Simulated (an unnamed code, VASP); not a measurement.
# ZrTeSe: VASP beside the unnamed code, part 3 of 3

One calculation is typed for both programs; each brings its own data sets. How far apart do they land? The cell is taken from a series of runs on this material, whose earlier steps may have relaxed, scaled, displaced or heated it; both programs get it as it stands.

VASP 6.6.1 and the unnamed code.

So far: The starting structure; the unnamed code: zone-centre phonons, PBE, pair 1; VASP: zone-centre phonons, PBE, pair 1; Comparison.

## 5. The unnamed code: zone-centre phonons, PBE, pair 2

Level of this step: the unnamed code beside VASP: Kohn-Sham DFT, plane waves, PBE (unnamed code).

Second derivatives magnify differences that forces hide, and they need a tight electronic threshold.

The cell is taken from a series of runs on this material, whose earlier steps may have relaxed, scaled, displaced or heated it; both programs get it as it stands.

input.yaml reads:

```yaml
crystal:
  lattice:
    - [4.0056521358, 0.0, 0.0]
    - [-2.0028260679, 3.4689965083, 0.0]
    - [0.0, 0.0, 30.0]
  atoms:
    - { symbol: Zr, position: [0.0, 0.0, 0.3368755359] }
    - { symbol: Se, position: [0.3333333333, 0.6666666667, 0.3841012152] }
    - { symbol: Te, position: [0.6666666667, 0.3333333333, 0.2756899156] }
  periodic: [true, true, false]
kpoints:
  mp_grid: { grid: [12, 12, 1] }
hamiltonian:
  xc: pbe
  pseudopotentials: { kind: paw, paw: { folder: soft_1 } }
scf:
  occupations: { method: methfessel_paxton, width: 0.2 }
output:
  eigenvalues: true
phonons:
  method: dfpt
```

Command:

```bash
dft run input.yaml --threads 4 --pin off --max-ram 16384MiB --backend cpu --events-out ev --progress --plain --runs-dir out
```

Numbers of over 12 decimals in the logs are rounded to 6 here.

Output:

```text
[...]
Crystal: 3 atoms, lattice volume = 416.868 Å³
Basis set: ecut = 420 eV, 8213 PW (Γ), exchange–correlation on 54×54×432 points (8 copies of the dense FFT grid, shifted against one another)
Bands: 27, of which v1, the nominal top of the filled ones, is band 22 counted from 1 (21 counted from 0)
Symmetry: 6 space group operations
k-points: 43 of 144 (irreducible under 2 space group operations, time reversal used)
[...]
k-point 2: bands = [... 18 lower, -7.8904, -6.6267, -5.9822, -5.7054, -4.4075, -3.7037, -3.3122, -2.0975, ... 1 higher]
  k-point 42: bands = [... 18 lower, -8.0796, -7.5348, -7.2261, -6.6393, -4.0135, -3.4520, -3.1569, -2.0024, ... 1 higher]
[...]
ASR residual: 2.845e-5 → 0.000e0 eV/Å²; symmetrization residual: 4.161e-5 eV/Å²
  ASR residual per site (eV/Å²): 2.85e-5 2.06e-5 2.74e-5
  Γ frequencies (cm⁻¹): 0.00 0.00 0.00 84.79 84.79 132.91 132.91 148.41 220.76
[...]
[key lines of the parts left out:]
SCF converged after 13 iterations
Free energy (F): -16636.326056 eV
Fermi energy:    -4.897764 eV
```

Run time: 1.9 min. Hardware: 4 threads of Arm Neoverse V2, shared host; peak memory 2 GiB.

## 6. VASP: zone-centre phonons, PBE, pair 2

The same cell, functional, mesh and smearing now go to VASP, with its own data sets.

INCAR reads:

```
SYSTEM = ZrTeSe
PREC = Accurate
ENCUT = 500
EDIFF = 1E-08
NELM = 120
ISMEAR = 1
SIGMA = 0.2
LREAL = .FALSE.
ALGO = Normal
GGA = PE
NBANDS = 18
LASPH = .TRUE.
LORBIT = 11
LWAVE = .FALSE.
LCHARG = .FALSE.
ISIF = 2
IBRION = 8
GGA_COMPAT = .FALSE.
EFERMI = MIDGAP
NELMDL = -8
KPAR = 2
```

POSCAR reads:

```
ZrTeSe
1.0
    4.0056521358      0.0000000000      0.0000000000
   -2.0028260679      3.4689965083      0.0000000000
    0.0000000000      0.0000000000     30.0000000000
Zr Se Te
1 1 1
Direct
    0.0000000000      0.0000000000      0.3368755359
    0.3333333333      0.6666666667      0.3841012152
    0.6666666667      0.3333333333      0.2756899156
```

KPOINTS reads:

```
Automatic mesh
0
Gamma
12 12 1
0 0 0
```

Potentials, in the order of the species: Zr_sv, Se and Te (PBE family, release 64).

Command:

```bash
mpirun -np 2 vasp_std
```

Output:

```text
[... set-up lines as in an earlier step ...]
 entering main loop
       N       E                     dE             d eps       ncg     rms          rms(c)
DAV:   1     0.164469617378E+03    0.16447E+03   -0.93650E+03   860   0.913E+02
DAV:   2    -0.239916894103E+00   -0.16471E+03   -0.16083E+03   990   0.201E+02
DAV:   3    -0.189692608880E+02   -0.18729E+02   -0.18679E+02  1160   0.650E+01
DAV:   4    -0.200510001800E+02   -0.10817E+01   -0.10796E+01  1110   0.118E+01
[...]
DAV:  29    -0.184859695398E+02   -0.10165E-07    0.11731E-09   618   0.242E-05    0.176E-05
DAV:  30    -0.184859695550E+02   -0.15224E-07    0.11385E-09   560   0.252E-05    0.641E-06
DAV:  31    -0.184859695575E+02   -0.24697E-08    0.11960E-09   480   0.840E-06
   1 F= -.18485970E+02 E0= -.18486954E+02  d E =0.295280E-02
 Linear response reoptimize wavefunctions to high precision
DAV:   1    -0.184859695599E+02   -0.23651E-08    0.12042E-09   580   0.758E-06
DAV:   2    -0.184859695598E+02    0.43656E-10    0.12236E-09   470   0.195E-06
[...]
RMM:  15    -0.445429732451E-01   -0.69268E-07   -0.82991E-08  6205   0.573E-05    0.583E-06
RMM:  16    -0.445429617521E-01    0.11493E-07    0.29703E-08  6807   0.317E-05    0.283E-06
RMM:  17    -0.445429656455E-01   -0.38934E-08   -0.27919E-08  6940   0.195E-05    0.142E-06
 first order change of Fermi-energy   0.23096E-03
 force on displaced ion       3 direction 1 :  -2.328  -0.000  -0.001
 Linear response progress:
  Degree of freedom:   6/  6
       N       E                     dE             d eps       ncg     rms          rms(c)
RMM:   1    -0.796951867742E-01   -0.79695E-01    0.28583E-03  1718   0.829E-01
RMM:   2    -0.756837401439E-01    0.40114E-02   -0.61941E-03  1399   0.297E-01    0.122E-01
RMM:   3    -0.756466347502E-01    0.37105E-04   -0.47598E-04  1360   0.101E-01    0.815E-02
RMM:   4    -0.756874484564E-01   -0.40814E-04   -0.15751E-04  1491   0.476E-02    0.533E-02
[...]
RMM:  16    -0.757385394887E-01   -0.31509E-07   -0.31536E-07  1619   0.730E-05    0.835E-06
RMM:  17    -0.757385593458E-01   -0.19857E-07   -0.11023E-07  1684   0.398E-05    0.644E-06
RMM:  18    -0.757385556536E-01    0.36922E-08   -0.85427E-09  1574   0.260E-05    0.361E-06
 first order change of Fermi-energy  -0.39685E+00
 force on displaced ion       3 direction 3 :   0.000  -0.000  -7.236
 Linear response finished
```

Parts of OUTCAR (step 6):

```text
  Total       -1.3859357     -1.3859357      0.0311290     -0.0000000      0.0000000      0.0000000
  in kB       -5.3266641     -5.3266641      0.1196405     -0.0000000      0.0000000      0.0000000
  external PRESSURE =      -3.5112293 kB  Pullay stress =       0.0000000 kB

 POSITION                                       TOTAL-FORCE (eV/Angst)
 -----------------------------------------------------------------------------------
      0.00000      0.00000     10.10627         0.000000      0.000000     -0.001102
     -0.00000      2.31266     11.52304         0.000000      0.000000      0.013339
      2.00283      1.15633      8.27070        -0.000000      0.000000     -0.012238
 -----------------------------------------------------------------------------------
    total drift:                               -0.000000     -0.000000     -0.000030

[... 2 further parts left out ...]
```

Methfessel-Paxton smearing is not meant for a cell with a gap.

## 7. Comparison

What differs besides the data sets and the points named for the pairs above, as far as they apply: the data sets hold 44 valence electrons in the unnamed code (on its PAW soft_1 files) and 24 in VASP. Total energies have different zeros and are not compared.

The two programs side by side:

```csv
quantity,unnamed code,VASP,difference
optical mode 1 to 2 (cm⁻¹),84.8,85.7,-1.04 %
optical mode 3 to 4 (cm⁻¹),132.9,133.8,-0.69 %
optical mode 5 (cm⁻¹),148.4,148.5,-0.06 %
optical mode 6 (cm⁻¹),220.8,220.7,+0.04 %
```

Modes are paired by rising frequency, not by their patterns, so a pair may set unlike modes beside each other; they are those without the splitting of longitudinal modes. Where the cell holds vacuum, a pressure given here is an average over it and none of the material.

## 8. What came out

| Property | Result |
| --- | --- |
| r.m.s. difference of the optical zone-centre modes, each program's sorted by frequency (zone-centre phonons, PBE, pair 1) | 0.38 cm⁻¹ |
| r.m.s. difference of the optical zone-centre modes, each program's sorted by frequency (zone-centre phonons, PBE, pair 2) | 0.74 cm⁻¹ |
| difference in optical mode 1 to 2 (zone-centre phonons, PBE, pair 2) | -1.0 % |

What this shows: The r.m.s. difference of the optical zone-centre modes, each program's sorted by frequency is 0.38 cm⁻¹ (zone-centre phonons, PBE, pair 1). The data sets hold unlike numbers of valence electrons (44 in the unnamed code and 24 in VASP), so part of the differences may come from the potentials. Among the rows given in per cent, the largest difference of the zone-centre phonons, PBE, pair 2 pair is in optical mode 1 to 2, -1.0 %. How closely two codes agree says nothing of how well the functional describes the real material.

[Lines on the potential files, build, host, timing and source positions are cut from VASP's logs without a mark.]

[Logs are printed without paths, hosts, clocks, repeated set-up lines and the standing remarks that a program may print on its own settings, such as how far it seeks lower states.]

[Hosts, paths, dates, database ids (printed as entryN), source tags and the programs' standing remarks are cut or masked in the printed files.]

[VASP runs that did not converge can be left out without a line of their own.]
